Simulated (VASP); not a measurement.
# GdNi: structure and properties in VASP, part 5 of 14

Wanted: the relaxed cell of GdNi and its properties. The start is a cell from a database of measured crystal structures.

VASP 6.6.1, plane waves and PAW; the level of theory is named at each step.

Still holding for the runs below: A U on the itinerant d states of such a compound is hard to justify; it moves the bands at the Fermi level and favours large moments.

So far, largest spin moment in the PAW sphere (μB): step 2 (magnetic start: ferromagnetic) 7.01; step 3 (magnetic start: antiferromagnetic within the cell) 6.95; step 4 (magnetic start: antiferromagnetic, q = (0, 0, 1/2)) 6.96.

### 5. Magnetic start: antiferromagnetic, q = (1/2, 1/2, 1/2)

Level of this step: PBEsol, DFT+U (Gd f 7 eV, Ni d 3 eV), spin-polarised from an antiferromagnetic start; plane waves and PAW (Gd, Ni) (VASP).

Next, a pattern with opposite moments, which needs a doubled cell; q is given in the reciprocal vectors of the primitive cell.

The input, INCAR:

```
SYSTEM = GdNi
PREC = Accurate
ENCUT = 450
EDIFF = 1E-06
NELM = 150
ISMEAR = 1
SIGMA = 0.2
LREAL = .FALSE.
ALGO = Normal
GGA = PS
NBANDS = 73
ISPIN = 2
MAGMOM = 7 -7 7 -7 1 -1 1 -1
LDAU = .TRUE.
LDAUTYPE = 2
LDAUL = 3 2
LDAUU = 7 3
LDAUJ = 0 0
LDAUPRINT = 1
LASPH = .TRUE.
LMAXMIX = 6
AMIX = 0.2
BMIX = 1E-04
AMIX_MAG = 0.8
BMIX_MAG = 1E-04
LORBIT = 11
LWAVE = .FALSE.
LCHARG = .FALSE.
KPAR = 8
ISIF = 2
```

The input, POSCAR:

```
GdNi
1.0
    3.7780000000    -10.3650000000      0.0000000000
    3.7780000000      0.0000000000      0.0000000000
    1.8890000000     -5.1825000000      4.2210000000
Gd Ni
4 4
Direct
    0.2350000000      0.1400000000      0.2500000000
    0.7350000000      0.1400000000      0.2500000000
    0.2650000000      0.8600000000      0.7500000000
    0.7650000000      0.8600000000      0.7500000000
    0.9470000000      0.4280000000      0.2500000000
    0.4470000000      0.4280000000      0.2500000000
    0.5530000000      0.5720000000      0.7500000000
    0.0530000000      0.5720000000      0.7500000000
```

The input, KPOINTS:

```
Automatic mesh
0
Gamma
6 6 6
0 0 0
```

PAW data sets: Gd and Ni (PBE family, release 64).

Launch:

```
> mpirun -np 8 vasp_std
```

What it wrote:

```text
[... set-up lines as in an earlier step ...]
 entering main loop
       N       E                     dE             d eps       ncg     rms          rms(c)
DAV:   1     0.133094710208E+04    0.13309E+04   -0.26766E+04 29494   0.667E+03
DAV:   2     0.460283805531E+03   -0.87066E+03   -0.76824E+03 32944   0.126E+03
DAV:   3     0.635702115821E+02   -0.39671E+03   -0.36469E+03 26688   0.407E+02
DAV:   4    -0.194505032842E+02   -0.83021E+02   -0.80191E+02 31637   0.189E+02
DAV:   5    -0.354384344195E+02   -0.15988E+02   -0.15611E+02 39556   0.103E+02    0.410E+02
DAV:   6    -0.603314991576E+02   -0.24893E+02   -0.29031E+01 34656   0.237E+02    0.323E+02
DAV:   7    -0.644413994131E+02   -0.41099E+01   -0.33832E+01 39504   0.836E+01    0.179E+02
DAV:   8    -0.780628337958E+02   -0.13621E+02   -0.92833E+01 37311   0.101E+02    0.508E+01
DAV:   9    -0.628473645012E+02    0.15215E+02   -0.37502E+01 34561   0.183E+02    0.108E+02
DAV:  10    -0.656817100594E+02   -0.28343E+01   -0.26904E+01 36960   0.395E+01    0.114E+02
DAV:  11    -0.662647251279E+02   -0.58302E+00   -0.78517E+00 37872   0.212E+01    0.162E+02
DAV:  12    -0.661888370284E+02    0.75888E-01   -0.30796E+00 37168   0.156E+01    0.243E+02
DAV:  13    -0.666844272876E+02   -0.49559E+00   -0.24225E+00 34053   0.145E+01    0.283E+02
DAV:  14    -0.667108547465E+02   -0.26427E-01   -0.72876E-01 38136   0.633E+00    0.182E+02
DAV:  15    -0.662824766516E+02    0.42838E+00   -0.10884E+00 35800   0.915E+00    0.101E+02
DAV:  16    -0.663265464534E+02   -0.44070E-01   -0.32789E-01 36232   0.460E+00    0.537E+01
DAV:  17    -0.663136500388E+02    0.12896E-01   -0.80546E-02 34343   0.257E+00    0.279E+01
DAV:  18    -0.662949884265E+02    0.18662E-01   -0.69369E-02 35272   0.280E+00    0.449E+00
DAV:  19    -0.662951435244E+02   -0.15510E-03   -0.31356E-02 38443   0.128E+00    0.649E+00
DAV:  20    -0.662962265766E+02   -0.10831E-02   -0.13727E-02 36296   0.110E+00    0.319E+00
DAV:  21    -0.662961911611E+02    0.35416E-04   -0.75849E-03 37264   0.817E-01    0.948E-01
DAV:  22    -0.662966251918E+02   -0.43403E-03   -0.39103E-03 35552   0.500E-01    0.223E+00
DAV:  23    -0.662966666347E+02   -0.41443E-04   -0.23800E-03 32743   0.445E-01    0.189E+00
DAV:  24    -0.662968599396E+02   -0.19330E-03   -0.19602E-03 37280   0.294E-01    0.293E-01
DAV:  25    -0.662969209408E+02   -0.61001E-04   -0.62532E-04 33096   0.200E-01    0.920E-02
DAV:  26    -0.662969548717E+02   -0.33931E-04   -0.35424E-04 36248   0.170E-01    0.362E-01
DAV:  27    -0.662969723180E+02   -0.17446E-04   -0.18705E-04 35848   0.114E-01    0.385E-01
DAV:  28    -0.662969806607E+02   -0.83426E-05   -0.10004E-04 34896   0.781E-02    0.160E-01
DAV:  29    -0.662969854394E+02   -0.47787E-05   -0.54738E-05 31752   0.671E-02    0.412E-02
DAV:  30    -0.662969876384E+02   -0.21990E-05   -0.28623E-05 29216   0.505E-02    0.118E-02
DAV:  31    -0.662969892040E+02   -0.15656E-05   -0.18926E-05 27896   0.415E-02    0.639E-03
DAV:  32    -0.662969900669E+02   -0.86290E-06   -0.84527E-06 21128   0.311E-02
   1 F= -.66296990E+02 E0= -.66297062E+02  d E =0.215136E-03  mag=     0.0000
```

Run time: 10 min. Hardware: 8 MPI ranks of Intel Xeon 6975P-C (Granite Rapids), shared host; peak memory 8.9 GiB.

Parts of OUTCAR (step 5):

```text
   k-points           NKPTS =     68   k-points in BZ     NKDIM =     68   number of bands    NBANDS=     73

   ENCUT  =  450.0 eV  33.07 Ry    5.75 a.u.  19.08  6.53 12.01*2*pi/ulx,y,z

   NELECT =     112.0000    total number of electrons

atom =   1  type =  1  l = 3

 onsite density matrix

spin component  1

  0.9906  0.0000  0.0002 -0.0000 -0.0000 -0.0000 -0.0000
  0.0000  0.9906  0.0000  0.0000 -0.0000 -0.0000  0.0000
  0.0002  0.0000  0.9904 -0.0000  0.0000 -0.0000  0.0000
 -0.0000  0.0000 -0.0000  0.9908 -0.0000 -0.0002 -0.0000
 -0.0000 -0.0000  0.0000 -0.0000  0.9904 -0.0000 -0.0000
 -0.0000 -0.0000 -0.0000 -0.0002 -0.0000  0.9907 -0.0000
 -0.0000  0.0000  0.0000 -0.0000 -0.0000 -0.0000  0.9905

spin component  2

  0.0024  0.0000  0.0006  0.0000  0.0000  0.0001  0.0000
  0.0000  0.0028  0.0000  0.0000  0.0001 -0.0000 -0.0000
  0.0006  0.0000  0.0021  0.0001 -0.0000 -0.0000  0.0000
  0.0000  0.0000  0.0001  0.0025  0.0000 -0.0004 -0.0000
  0.0000  0.0001 -0.0000  0.0000  0.0029  0.0000  0.0005
  0.0001 -0.0000 -0.0000 -0.0004  0.0000  0.0032  0.0000
  0.0000 -0.0000  0.0000 -0.0000  0.0005  0.0000  0.0027

 occupancies and eigenvectors

  o =  0.0016  v =  0.0000  0.0000  0.0000  0.0000  0.0000  0.0000  0.0000 -0.6220 -0.0000  0.7815 -0.0234  0.0000  0.0438 -0.0000      0.0000  0.0000  0.0000  0.0000  0.0000  0.0000  0.0000  0.0000  0.0000  0.0000  0.0000  0.0000  0.0000  0.0000
  o =  0.0022  v =  0.0000  0.0000  0.0000  0.0000  0.0000  0.0000  0.0000 -0.0000  0.0991  0.0000  0.0000 -0.6504  0.0000  0.7531      0.0000  0.0000  0.0000  0.0000  0.0000  0.0000  0.0000  0.0000  0.0000  0.0000  0.0000  0.0000  0.0000  0.0000
  o =  0.0023  v =  0.0000  0.0000  0.0000  0.0000  0.0000  0.0000  0.0000  0.0910  0.0000  0.0679 -0.9078 -0.0000 -0.4037  0.0000      0.0000  0.0000  0.0000  0.0000  0.0000  0.0000  0.0000  0.0000  0.0000  0.0000  0.0000  0.0000  0.0000  0.0000
  o =  0.0028  v =  0.0000  0.0000  0.0000  0.0000  0.0000  0.0000  0.0000 -0.7713  0.0000 -0.6200 -0.1393  0.0000  0.0350 -0.0000      0.0000  0.0000  0.0000  0.0000  0.0000  0.0000  0.0000  0.0000  0.0000  0.0000  0.0000  0.0000  0.0000  0.0000
  o =  0.0028  v =  0.0000  0.0000  0.0000  0.0000  0.0000  0.0000  0.0000 -0.0000 -0.9933 -0.0000 -0.0000 -0.0197  0.0000  0.1137      0.0000  0.0000  0.0000  0.0000  0.0000  0.0000  0.0000  0.0000  0.0000  0.0000  0.0000  0.0000  0.0000  0.0000
  o =  0.0033  v =  0.0000  0.0000  0.0000  0.0000  0.0000  0.0000  0.0000 -0.0000 -0.0591 -0.0000 -0.0000 -0.7594  0.0000 -0.6480      0.0000  0.0000  0.0000  0.0000  0.0000  0.0000  0.0000  0.0000  0.0000  0.0000  0.0000  0.0000  0.0000  0.0000
  o =  0.0034  v =  0.0000  0.0000  0.0000  0.0000  0.0000  0.0000  0.0000 -0.0996  0.0000 -0.0163  0.3949 -0.0000 -0.9132 -0.0000      0.0000  0.0000  0.0000  0.0000  0.0000  0.0000  0.0000  0.0000  0.0000  0.0000  0.0000  0.0000  0.0000  0.0000
  o =  0.9903  v = -0.5836 -0.0000  0.8107  0.0294 -0.0000 -0.0363  0.0000  0.0000  0.0000  0.0000  0.0000  0.0000  0.0000  0.0000      0.0000  0.0000  0.0000  0.0000  0.0000  0.0000  0.0000  0.0000  0.0000  0.0000  0.0000  0.0000  0.0000  0.0000
  o =  0.9904  v =  0.0000  0.0335  0.0000  0.0000  0.9765  0.0000  0.2128  0.0000  0.0000  0.0000  0.0000  0.0000  0.0000  0.0000      0.0000  0.0000  0.0000  0.0000  0.0000  0.0000  0.0000  0.0000  0.0000  0.0000  0.0000  0.0000  0.0000  0.0000
  o =  0.9905  v =  0.0000 -0.0582 -0.0000 -0.0000 -0.2106 -0.0000  0.9758  0.0000  0.0000  0.0000  0.0000  0.0000  0.0000  0.0000      0.0000  0.0000  0.0000  0.0000  0.0000  0.0000  0.0000  0.0000  0.0000  0.0000  0.0000  0.0000  0.0000  0.0000
  o =  0.9906  v =  0.2956 -0.0000  0.2270  0.5398 -0.0000  0.7548  0.0000  0.0000  0.0000  0.0000  0.0000  0.0000  0.0000  0.0000      0.0000  0.0000  0.0000  0.0000  0.0000  0.0000  0.0000  0.0000  0.0000  0.0000  0.0000  0.0000  0.0000  0.0000
[...]
o =  0.8245  v =  0.0000  0.7470 -0.4801 -0.0000  0.4598  0.0000  0.0000  0.0000  0.0000  0.0000      0.0000  0.0000  0.0000  0.0000  0.0000  0.0000  0.0000  0.0000  0.0000  0.0000
  o =  0.8359  v =  0.0000  0.0000  0.0000  0.0000  0.0000  0.0000  0.2984 -0.6170  0.0000  0.7282      0.0000  0.0000  0.0000  0.0000  0.0000  0.0000  0.0000  0.0000  0.0000  0.0000
  o =  0.8395  v =  0.0000 -0.6640 -0.5059  0.0000  0.5506  0.0000  0.0000  0.0000  0.0000  0.0000      0.0000  0.0000  0.0000  0.0000  0.0000  0.0000  0.0000  0.0000  0.0000  0.0000
  o =  0.8670  v =  0.9916 -0.0000  0.0000 -0.1295  0.0000  0.0000  0.0000  0.0000  0.0000  0.0000      0.0000  0.0000  0.0000  0.0000  0.0000  0.0000  0.0000  0.0000  0.0000  0.0000
  o =  0.8687  v =  0.0000  0.0000  0.0000  0.0000  0.0000  0.0000 -0.0316  0.7561 -0.0000  0.6537      0.0000  0.0000  0.0000  0.0000  0.0000  0.0000  0.0000  0.0000  0.0000  0.0000
  o =  0.8721  v =  0.0000  0.0000  0.0000  0.0000  0.0000 -0.9710  0.0000 -0.0000 -0.2390  0.0000      0.0000  0.0000  0.0000  0.0000  0.0000  0.0000  0.0000  0.0000  0.0000  0.0000
  o =  0.8747  v =  0.0000  0.0317  0.7166  0.0000  0.6967  0.0000  0.0000  0.0000  0.0000  0.0000      0.0000  0.0000  0.0000  0.0000  0.0000  0.0000  0.0000  0.0000  0.0000  0.0000
  o =  0.8814  v =  0.0000  0.0000  0.0000  0.0000  0.0000  0.2390  0.0000 -0.0000 -0.9710  0.0000      0.0000  0.0000  0.0000  0.0000  0.0000  0.0000  0.0000  0.0000  0.0000  0.0000
  o =  0.8832  v =  0.1295  0.0000 -0.0000  0.9916 -0.0000  0.0000  0.0000  0.0000  0.0000  0.0000      0.0000  0.0000  0.0000  0.0000  0.0000  0.0000  0.0000  0.0000  0.0000  0.0000

 E-fermi :   4.6414

 spin component 1
 k-point     1 :       0.0000    0.0000    0.0000
  band No.  band energies     occupation
    ...
     52       3.1290      1.00000
     53       3.3309      1.00000
     54       3.4283      1.00000
     55       4.3396      1.02724
     56       4.3508      1.02969
     57       5.5067     -0.00000
     58       5.8164     -0.00000
     59       5.8394     -0.00000
     60       6.4109     -0.00000
     61       6.6861     -0.00000
    ...

 k-point     2 :       0.1667    0.0000    0.0000
  band No.  band energies     occupation
    ...
     52       3.1984      1.00000
     53       3.3525      1.00000
     54       3.4152      1.00000
     55       4.2290      1.00651
     56       4.6099      0.63181
     57       5.3676     -0.00000
     58       5.7800     -0.00000
     59       5.8598     -0.00000
     60       6.3119     -0.00000
     61       6.6042     -0.00000
    ...

  Total       -4.6090947     -5.1180097     -5.0717005      0.0000000      0.1070998      0.0000000
  in kB      -44.6765471    -49.6095253    -49.1606444      0.0000000      1.0381320      0.0000000
  external PRESSURE =     -47.8155723 kB  Pullay stress =       0.0000000 kB

 POSITION                                       TOTAL-FORCE (eV/Angst)
 -----------------------------------------------------------------------------------
      1.88900     -3.73140      1.05525        -0.000000     -0.296706     -0.012877
      3.77800     -8.91390      1.05525        -0.000000     -0.296706     -0.012877
      5.66700     -6.63360      3.16575         0.000000      0.296706      0.012877
      7.55600    -11.81610      3.16575         0.000000      0.296706      0.012877
      5.66700    -11.11128      1.05525        -0.000000      0.082169      0.003131
      3.77800     -5.92878      1.05525        -0.000000      0.082169      0.003131
      5.66700     -9.61872      3.16575         0.000000     -0.082169     -0.003131
      3.77800     -4.43622      3.16575         0.000000     -0.082169     -0.003131
 -----------------------------------------------------------------------------------
    total drift:                               -0.000000     -0.000000      0.000000

  FREE ENERGIE OF THE ION-ELECTRON SYSTEM (eV)
  ---------------------------------------------------
  free  energy   TOTEN  =       -66.2969900669 eV

  energy  without entropy=      -66.2972052033  energy(sigma->0) =      -66.29706178

 magnetization (x)
# of ion       s       p       d       f       tot
--------------------------------------------------
    1        0.005  -0.067   0.106   6.911   6.955
    2       -0.005   0.067  -0.106  -6.911  -6.955
    3        0.005  -0.067   0.106   6.911   6.955
    4       -0.005   0.067  -0.106  -6.911  -6.955
    5        0.000   0.001  -0.022   0.000  -0.020
    6       -0.000  -0.001   0.022   0.000   0.020
    7        0.000   0.001  -0.022   0.000  -0.020
    8       -0.000  -0.001   0.022   0.000   0.020
--------------------------------------------------
tot          0.000   0.000   0.000   0.000   0.000

[... 2 parts as in an earlier step ...]

[... 13 further parts left out ...]
```

This step gave:

```
SCF cycles              : 32
irreducible k-points    : 68
free energy (TOTEN)     : -66.2970 eV
energy at zero smearing : -66.2971 eV
Fermi energy            : 4.641 eV
pressure                : -4.782 GPa
```

Force by atom:

| atom | x (eV/Å) | y (eV/Å) | z (eV/Å) | size |
| --- | --- | --- | --- | --- |
| Gd1 | 0.000 | -0.297 | -0.013 | 0.297 |
| Gd2 | 0.000 | -0.297 | -0.013 | 0.297 |
| Gd3 | 0.000 | 0.297 | 0.013 | 0.297 |
| Gd4 | 0.000 | 0.297 | 0.013 | 0.297 |
| Ni5 | 0.000 | 0.082 | 0.003 | 0.082 |
| Ni6 | 0.000 | 0.082 | 0.003 | 0.082 |
| Ni7 | 0.000 | -0.082 | -0.003 | 0.082 |
| Ni8 | 0.000 | -0.082 | -0.003 | 0.082 |

The energy lies +7.5 meV an atom from the first pattern. The run ends antiferromagnetic with a largest moment of 6.96 μB, and the mesh shows no gap.

(Part 5 of 14 ends here.)

[Lines on the potential files, build, host, timing and source positions are cut from VASP's logs without a mark.]

[Logs are printed without paths, hosts, clocks, repeated set-up lines and the standing remarks that a program may print on its own settings, such as how far it seeks lower states.]

[Hosts, paths, dates, database ids (printed as entryN), source tags and the programs' standing remarks are cut or masked in the printed files.]

[A measured line is paired with the nearest computed mode of its activity, which favours agreement.]

[In band tables of VASP the shares of atoms and orbitals are scaled to a sum of 1 inside the atoms' spheres.]
